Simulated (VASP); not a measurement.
# LiCl (Fm-3m) in VASP: notebook

Runs on LiCl. Level: LDA. Tasks: single point, relaxation of cell and atoms.

All numbers are computed with VASP 6.6.1; they aren't measurements. Logs are shortened: lines on timing, memory, paths and dates and some standing lists are left out, and cuts for length are marked.

## Step 1: The cell of the first run

The structure is cubic, space group Fm-3m (No. 225). Conventional cell: a = 4.964 Å, b = 4.964 Å, c = 4.964 Å, α = 90.00°, β = 90.00°, γ = 90.00°. Li (site symmetry m-3m) has 6 Cl at 2.48 Å within 3.3 Å. Cl (site symmetry m-3m) has 6 Li at 2.48 Å within 3.3 Å.

## Step 2: Single point, LDA

Input file INCAR:

```
SYSTEM = LiCl
  ALGO = Normal
  EDIFF = 1E-6
  ENCUT = 520
  ISIF = 2
  ISMEAR = 0
  LASPH = .True.
  LCHARG = .True.
  LELF = .True.
  LREAL = .False.
  LVHAR = .True.
  LWAVE = .False.
  NBANDS = 12
  NELM = 60
  PREC = Accurate
  SIGMA = 0.01
```

Input file KPOINTS:

```
k-points
0
Gamma
  9 9 9
  0 0 0
```

Input file POSCAR:

```
LiCl
1.0
    0.0000000000      2.4822446798      2.4822446798
    2.4822446798      0.0000000000      2.4822446798
    2.4822446798      2.4822446798      0.0000000000
Li Cl
1 1
Direct
    0.0000000000      0.0000000000      0.0000000000
    0.5000000000      0.5000000000      0.5000000000
```

Potentials or basis: VASP PAW LDA potentials, release 64 (Li_sv, Cl).

Launch:

```bash
> cat potpaw_LDA.64/Li_sv/POTCAR potpaw_LDA.64/Cl/POTCAR > POTCAR
> mpirun -np 1 vasp_std > vasp.out
```

OUTCAR:

```text
SYSTEM = LiCl
   EDIFF = 1E-6
   ENCUT = 520
   ISIF = 2
   ISMEAR = 0
   LASPH = .True.
   LREAL = .False.
   NELM = 60
   PREC = Accurate

 ion  position               nearest neighbor table
   1  0.000  0.000  0.000-   2 2.48   2 2.48   2 2.48   2 2.48   2 2.48   2 2.48
   2  0.500  0.500  0.500-   1 2.48   1 2.48   1 2.48   1 2.48   1 2.48   1 2.48

  LATTYP: Found a face centered cubic cell.
 ALAT       =     4.9644893596

  Lattice vectors:

 A1 = (   0.0000000000,   2.4822446798,   2.4822446798)
 A2 = (   2.4822446798,   0.0000000000,   2.4822446798)
 A3 = (   2.4822446798,   2.4822446798,   0.0000000000)

Analysis of symmetry for initial positions (statically):
=====================================================================
 Subroutine PRICEL returns:
 Original cell was already a primitive cell.

 Routine SETGRP: Setting up the symmetry group for a
 face centered cubic supercell.

 Subroutine GETGRP returns: Found 48 space group operations
 (whereof 48 operations were pure point group operations)
 out of a pool of 48 trial point group operations.

The static configuration has the point symmetry O_h .

Analysis of symmetry for dynamics (positions and initial velocities):
=====================================================================
 Subroutine PRICEL returns:
 Original cell was already a primitive cell.

 Routine SETGRP: Setting up the symmetry group for a
 face centered cubic supercell.

 Subroutine GETGRP returns: Found 48 space group operations
 (whereof 48 operations were pure point group operations)
 out of a pool of 48 trial point group operations.

The dynamic configuration has the point symmetry O_h .

 Subroutine INISYM returns: Found 48 space group operations
 (whereof 48 operations are pure point group operations),
 and found     1 'primitive' translations

----------------------------------------------------------------------------------------

                                     Primitive cell

  volume of cell :      30.5889

  direct lattice vectors                    reciprocal lattice vectors
     0.000000000  2.482244680  2.482244680    -0.201430586  0.201430586  0.201430586
     2.482244680  0.000000000  2.482244680     0.201430586 -0.201430586  0.201430586
     2.482244680  2.482244680  0.000000000     0.201430586  0.201430586 -0.201430586

  length of vectors
     3.510424091  3.510424091  3.510424091     0.348888009  0.348888009  0.348888009

  position of ions in fractional coordinates (direct lattice)
     0.000000000  0.000000000  0.000000000
     0.500000000  0.500000000  0.500000000

  ion indices of the primitive-cell ions
   primitive index   ion index
                 1           1
                 2           2

----------------------------------------------------------------------------------------

 KPOINTS: k-points

Automatic generation of k-mesh.
 Grid dimensions read from file:
 generate k-points for:    9    9    9

 Generating k-lattice:

  Cartesian coordinates                     Fractional coordinates (reciprocal lattice)
    -0.022381176  0.022381176  0.022381176     0.111111111  0.000000000  0.000000000
     0.022381176 -0.022381176  0.022381176     0.000000000  0.111111111  0.000000000
     0.022381176  0.022381176 -0.022381176     0.000000000  0.000000000  0.111111111

  Length of vectors
     0.038765334  0.038765334  0.038765334

  Shift w.r.t. Gamma in fractional coordinates (k-lattice)
     0.000000000  0.000000000  0.000000000

 Subroutine IBZKPT returns following result:
 ===========================================

 Found     35 irreducible k-points:

 Following reciprocal coordinates:
            Coordinates               Weight
  0.000000  0.000000  0.000000      1.000000
  0.111111  0.000000  0.000000      8.000000
  0.222222  0.000000  0.000000      8.000000
  0.333333  0.000000  0.000000      8.000000
  0.444444  0.000000  0.000000      8.000000
  0.111111  0.111111  0.000000      6.000000
[... 16 lines left out ...]
 -0.333333  0.333333  0.000000     12.000000
  0.444444  0.444444  0.000000      6.000000
 [... further k-points ...]
   k-points           NKPTS =     35   k-points in BZ     NKDIM =     35   number of bands    NBANDS=     12
   number of dos      NEDOS =    301   number of ions     NIONS =      2
   total plane-waves  NPLWV =  21952
   dimension x,y,z NGX =    28 NGY =   28 NGZ =   28
   dimension x,y,z NGXF=    56 NGYF=   56 NGZF=   56
   ions per type =               1   1
   NGX,Y,Z   is equivalent  to a cutoff of  13.26, 13.26, 13.26 a.u.
   NGXF,Y,Z  is equivalent  to a cutoff of  26.52, 26.52, 26.52 a.u.
 SYSTEM =  LiCl
   PREC   = accura    normal or accurate (medium, high low for compatibility)
   ISTART =      0    job   : 0-new  1-cont  2-samecut
   ICHARG =      2    charge: 1-file 2-atom 10-const
   ISPIN  =      1    spin polarized calculation?
   LNONCOLLINEAR =      F non collinear calculations
   LSORBIT =      F    spin-orbit coupling
   LASPH  =      T    aspherical Exc in radial PAW
   ENCUT  =  520.0 eV  38.22 Ry    6.18 a.u.   6.53  6.53  6.53*2*pi/ulx,y,z
   NELM   =     60;   NELMIN=  2; NELMDL= -5     # of ELM steps
   EDIFF  = 0.1E-05   stopping-criterion for ELM
   LREAL  =      F    real-space projection
   EDIFFG = 0.1E-04   stopping-criterion for IOM
   NSW    =      0    number of steps for IOM
   IBRION =     -1    ionic relax: 0-MD 1-quasi-New 2-CG
   NFREE  =      0    steps in history (QN), initial steepest desc. (CG)
   ISIF   =      2    stress and relaxation
   ISYM   =      2    0-nonsym 1-usesym 2-fastsym
   POTIM  = 0.5000    time-step for ionic-motion
   TEBEG  =    0.0;   TEEND  =   0.0 temperature during run
   PSTRESS=    0.0 pullay stress
   NELECT =      10.0000    total number of electrons
   NUPDOWN=      -1.0000    fix difference up-down
   EMIN   =  10.00;   EMAX   =-10.00  energy-range for DOS
   EFERMI =   0.00;   METHOD = LEGACY
   ISMEAR =     0;   SIGMA  =   0.01  broadening in eV -4-tet -1-fermi 0-gaus
   EFERMI_NEDOS =   21; number of points for ismear=-14 and -15
   IALGO  =     38    algorithm
   IMIX   =      4    mixing-type and parameters
     AMIX     =   0.40;   BMIX     =  1.00
     AMIX_MAG =   1.60;   BMIX_MAG =  1.00
  volume/ion in A,a.u.               =      15.29       103.21
  Fermi-wavevector in a.u.,A,eV,Ry     =   1.127769  2.131175 17.304753  1.271863
  Thomas-Fermi vector in A             =   2.264457
   LORBIT       =      0    0 simple, 1 ext, 2 COOP (PROOUT), +10 PAW based schemes
   GGA     = CA    functional components
   LHFCALC =     F    Hartree Fock is set to
   AEXX    =    0.0000 exact exchange contribution
   IVDW    =     0    specifies the selected vdW correction
   LEPSILON=     F    determine dielectric tensor
   LRPA    =     F    only Hartree local field effects (RPA)
 non-spin polarized calculation
 Gauss-broadening in eV      SIGMA  =   0.01
  energy-cutoff  :      520.00
  volume of cell :       30.59
 maximum number of plane-waves:       869
 NGX is ok and might be reduce to    28
   NGX = 13   NGY = 13   NGZ = 13

 number of electron      10.0000000 magnetization

 number of electron       9.9999992 magnetization

 Free energy of the ion-electron system (eV)
  ---------------------------------------------------
  ext. energy  EPLUGINS =         0.00000000
  ---------------------------------------------------
  free energy    TOTEN  =        -8.09633025 eV

  energy without entropy =       -8.09633025  energy(sigma->0) =       -8.09633025

 E-fermi :   1.4296     XC(G=0):  -9.5871

 val. band max:        1.2491212952   @ k =  -0.1111   0.1111   0.0000
 cond. band min:       7.8108244273   @ k =   0.4444   0.0000   0.0000
 fundamental gap:      6.5617031321
 Fermi energy:         1.4296091646

 k-point     1 :       0.0000    0.0000    0.0000
  band No.  band energies     occupation
      1     -41.0934      2.00000
      2     -12.4538      2.00000
      3       1.2483      2.00000
      4       1.2483      2.00000
      5       1.2483      2.00000
      6       7.8635      0.00000
      7      13.0619      0.00000
      8      13.0619      0.00000
      9      13.0619      0.00000
     10      15.9229      0.00000
     11      15.9251      0.00000
     12      15.9481      0.00000

 k-point     2 :       0.1111    0.0000    0.0000
  band No.  band energies     occupation
      1     -41.0926      2.00000
      2     -12.3787      2.00000
      3       0.7452      2.00000
      4       1.2084      2.00000
      5       1.2084      2.00000
      6       8.2490      0.00000
      7      12.3802      0.00000
      8      13.0543      0.00000
      9      13.0543      0.00000
     10      14.4086      0.00000
     11      14.4086      0.00000
     12      16.3473      0.00000

 k-point     3 :       0.2222    0.0000    0.0000
  band No.  band energies     occupation
      1     -41.0909      2.00000
      2     -12.1777      2.00000
      3      -0.3291      2.00000
      4       1.1128      2.00000
      5       1.1128      2.00000
      6       8.5578      0.00000
      7      12.0600      0.00000
      8      12.0600      0.00000
      9      12.2213      0.00000
     10      14.9305      0.00000
     11      14.9305      0.00000
     12      16.9104      0.00000
[... 286 lines left out ...]
 k-point    23 :      -0.3333    0.3333    0.0000
  band No.  band energies     occupation
      1     -41.0864      2.00000
      2     -11.4860      2.00000
      3      -1.4038      2.00000
      4      -1.1744      2.00000
      5       0.4576      2.00000
      6       9.1731      0.00000
      7      12.1304      0.00000
      8      12.2223      0.00000
      9      12.3968      0.00000
     10      16.0425      0.00000
     11      17.5730      0.00000
     12      20.1363      0.00000

 k-point    24 :       0.4444    0.4444    0.0000
  band No.  band energies     occupation
      1     -41.0863      2.00000
      2     -11.4277      2.00000
      3      -2.1262      2.00000
      4      -0.0563      2.00000
      5      -0.0563      2.00000
      6       9.1604      0.00000
      7       9.1647      0.00000
      8      13.9114      0.00000
      9      15.5508      0.00000
     10      15.5508      0.00000
     11      18.5697      0.00000
     12      20.5615      0.00000

 [... further k-points ...]

------------------------ aborting loop because EDIFF is reached ----------------------------------------

  FORCE on cell =-STRESS in cart. coord.  units (eV):
  Direction    XX          YY          ZZ          XY          YZ          ZX
  --------------------------------------------------------------------------------------
  -------------------------------------------------------------------------------------
  Total       -0.0153746     -0.0153746     -0.0153746      0.0000000      0.0000000      0.0000000
  in kB       -0.8052858     -0.8052858     -0.8052858      0.0000000      0.0000000      0.0000000
  external PRESSURE =      -0.8052858 kB  Pullay stress =       0.0000000 kB

 VOLUME and BASIS-vectors are now :
 -----------------------------------------------------------------------------
  energy-cutoff  :      520.00
  volume of cell :       30.59
      direct lattice vectors                 reciprocal lattice vectors
     0.000000000  2.482244680  2.482244680    -0.201430586  0.201430586  0.201430586
     2.482244680  0.000000000  2.482244680     0.201430586 -0.201430586  0.201430586
     2.482244680  2.482244680  0.000000000     0.201430586  0.201430586 -0.201430586

 POSITION                                       TOTAL-FORCE (eV/Angst)
 -----------------------------------------------------------------------------------
      0.00000      0.00000      0.00000         0.000000      0.000000     -0.000000
      2.48224      2.48224      2.48224        -0.000000     -0.000000      0.000000
 -----------------------------------------------------------------------------------
    total drift:                                0.000000      0.000000      0.000000

  FREE ENERGIE OF THE ION-ELECTRON SYSTEM (eV)
  ---------------------------------------------------
  free  energy   TOTEN  =        -8.0963302476 eV

  energy  without entropy=       -8.0963302476  energy(sigma->0) =       -8.09633025
```

Run time: 16 s. Hardware: 1 thread of Intel Xeon 8259CL, shared host; peak memory 0.14 GiB.

Results:

* Free energy: -8.0963 eV
* Band gap on the k mesh: 6.56 eV (least direct gap 6.62 eV)

Caveat: the cutoff is under 1.25 times the usual one of these potentials, so pressure, stress and relaxed cells hold a basis-set (Pulay) error; an odd mesh through Γ misses points on the zone boundary, where band edges can lie.

## Step 3: Relaxation of cell and atoms, LDA

This run uses another cell than the first one, of 16.26 Å³/atom.

Input file INCAR:

```
PREC = Accurate
ENCUT = 600
EDIFF = 1E-6
ISMEAR = 0
SIGMA = 0.01
LREAL = F
LASPH = T
NELM = 100
ALGO = Normal
ISIF = 3
LWAVE = F
LCHARG = F
GGA = CA
IBRION = 2
NSW = 80
EDIFFG = -0.005
```

Input file KPOINTS:

```
regular mesh
0
Gamma
  9 9 9
```

Input file POSCAR:

```
LiCl
1.0
    0.0000000000      2.5331772000      2.5331772000
    2.5331772000      0.0000000000      2.5331772000
    2.5331772000      2.5331772000      0.0000000000
Li Cl
1 1
Direct
    0.0000000000      0.0000000000      0.0000000000
    0.5000000000      0.5000000000      0.5000000000
```

Potentials or basis: VASP PAW LDA potentials, release 64 (Li_sv, Cl).

Launch:

```bash
> cat potpaw_LDA.64/Li_sv/POTCAR potpaw_LDA.64/Cl/POTCAR > POTCAR
> mpirun -np 1 vasp_std > vasp.out
```

OUTCAR:

```text
PREC = Accurate
   ENCUT = 600
   EDIFF = 1E-6
   ISMEAR = 0
   LREAL = F
   LASPH = T
   NELM = 100
   ISIF = 3
   GGA = CA
   IBRION = 2
   NSW = 80
   EDIFFG = -0.005

 ion  position               nearest neighbor table
   1  0.000  0.000  0.000-   2 2.53   2 2.53   2 2.53   2 2.53   2 2.53   2 2.53
   2  0.500  0.500  0.500-   1 2.53   1 2.53   1 2.53   1 2.53   1 2.53   1 2.53

  LATTYP: Found a face centered cubic cell.
 ALAT       =     5.0663544000

  Lattice vectors:

 A1 = (   0.0000000000,   2.5331772000,   2.5331772000)
 A2 = (   2.5331772000,   0.0000000000,   2.5331772000)
 A3 = (   2.5331772000,   2.5331772000,   0.0000000000)

Analysis of symmetry for initial positions (statically):
=====================================================================
 Subroutine PRICEL returns:
[... 301 lines left out ...]
  band No.  band energies     occupation
      1     -41.0694      2.00000
      2     -12.4447      2.00000
      3       1.2664      2.00000
      4       1.2664      2.00000
      5       1.2664      2.00000
      6       7.8946      0.00000
      7      13.0813      0.00000
      8      13.0813      0.00000
      9      13.0813      0.00000
[... 265 lines left out ...]
 k-point    24 :       0.4444    0.4444    0.0000
  band No.  band energies     occupation
      1     -41.0626      2.00000
      2     -11.4133      2.00000
      3      -2.1188      2.00000
      4      -0.0428      2.00000
      5      -0.0428      2.00000
      6       9.1746      0.00000
      7       9.1833      0.00000
      8      13.9491      0.00000
      9      15.5854      0.00000

 [... further k-points ...]

------------------------ aborting loop because EDIFF is reached ----------------------------------------

  FORCE on cell =-STRESS in cart. coord.  units (eV):
  Direction    XX          YY          ZZ          XY          YZ          ZX
  --------------------------------------------------------------------------------------
  -------------------------------------------------------------------------------------
  Total       -0.0004889     -0.0004889     -0.0004889     -0.0000000      0.0000000      0.0000000
  in kB       -0.0256614     -0.0256614     -0.0256614     -0.0000000      0.0000000      0.0000000
  external PRESSURE =      -0.0256614 kB  Pullay stress =       0.0000000 kB
[... 17 lines left out ...]
  FREE ENERGIE OF THE ION-ELECTRON SYSTEM (eV)
  ---------------------------------------------------
  free  energy   TOTEN  =        -8.0971833941 eV

  energy  without entropy=       -8.0971833941  energy(sigma->0) =       -8.09718339

 reached required accuracy - stopping structural energy minimisation
```

OSZICAR:

```text
N       E                     dE             d eps       ncg     rms          rms(c)
DAV:   1     0.428408030307E+02    0.42841E+02   -0.47364E+03   630   0.114E+03
DAV:   2    -0.628769312789E+01   -0.49128E+02   -0.47847E+02   852   0.171E+02
DAV:   3    -0.810924300385E+01   -0.18215E+01   -0.18182E+01   766   0.388E+01
[... 26 lines left out ...]
DAV:   1    -0.809826186846E+01   -0.11659E-02   -0.21384E-02   630   0.113E+00    0.218E-01
DAV:   2    -0.809730924951E+01    0.95262E-03   -0.26549E-03   777   0.369E-01    0.759E-02
DAV:   3    -0.809719240900E+01    0.11684E-03   -0.44291E-04   653   0.140E-01    0.461E-02
DAV:   4    -0.809718374925E+01    0.86598E-05   -0.12147E-05  1090   0.290E-02    0.779E-03
DAV:   5    -0.809718339414E+01    0.35510E-06   -0.12151E-06   451   0.917E-03
   4 F= -.80971834E+01 E0= -.80971834E+01  d E =-.147906E-01
```

CONTCAR:

```text
LiCl
   1.00000000000000
     0.0000000000000000    2.4804738377898952    2.4804738377898952
     2.4804738377898952    0.0000000000000000    2.4804738377898952
     2.4804738377898952    2.4804738377898952   -0.0000000000000000
  Li              Cl
     1     1
Direct
     0.0000000000000000    0.0000000000000000    0.0000000000000000
     0.5000000000000000    0.5000000000000000    0.5000000000000000

  0.00000000E+00  0.00000000E+00  0.00000000E+00
  0.00000000E+00  0.00000000E+00  0.00000000E+00
```

Run time: 48 s. Hardware: 1 thread of Intel Xeon 8259CL, shared host; peak memory 0.15 GiB.

What came out:

```
Free energy                           : -8.0972 eV
Relaxed volume                        : 15.26 Å³/atom
Relaxed cell                          : a = 3.508 Å, b = 3.508 Å, c = 3.508 Å, α = 60.00°, β = 60.00°, γ = 60.00°
Space group after relaxing (to 0.1 Å) : Fm-3m (No. 225)
Energy gained by relaxing             : 7.4 meV/atom
Ionic steps                           : 4
Pressure after relaxing               : 0.0 GPa
Band gap on the k mesh                : 6.56 eV (least direct gap 6.63 eV)
```

The path:
```
step  energy change (eV)  largest force (eV/Å)  pressure (GPa)  volume (Å³)
   1              0.0000                0.0000           -2.24        32.51
   2             -0.0114                0.0000           -1.14        31.45
   3             -0.0147                0.0000           -0.18        30.67
   4             -0.0148                0.0000            0.00        30.52
```

Final structure:
```yaml
crystal:
  lattice:
    - [0.00000, 2.48047, 2.48047]
    - [2.48047, 0.00000, 2.48047]
    - [2.48047, 2.48047, 0.00000]
  atoms:
    - { symbol: Li, position: [0.00000, 0.00000, 0.00000] }
    - { symbol: Cl, position: [0.50000, 0.50000, 0.50000] }
```

Caveat: the cutoff is under 1.25 times the usual one of these potentials, so pressure, stress and relaxed cells hold a basis-set (Pulay) error; an odd mesh through Γ misses points on the zone boundary, where band edges can lie.
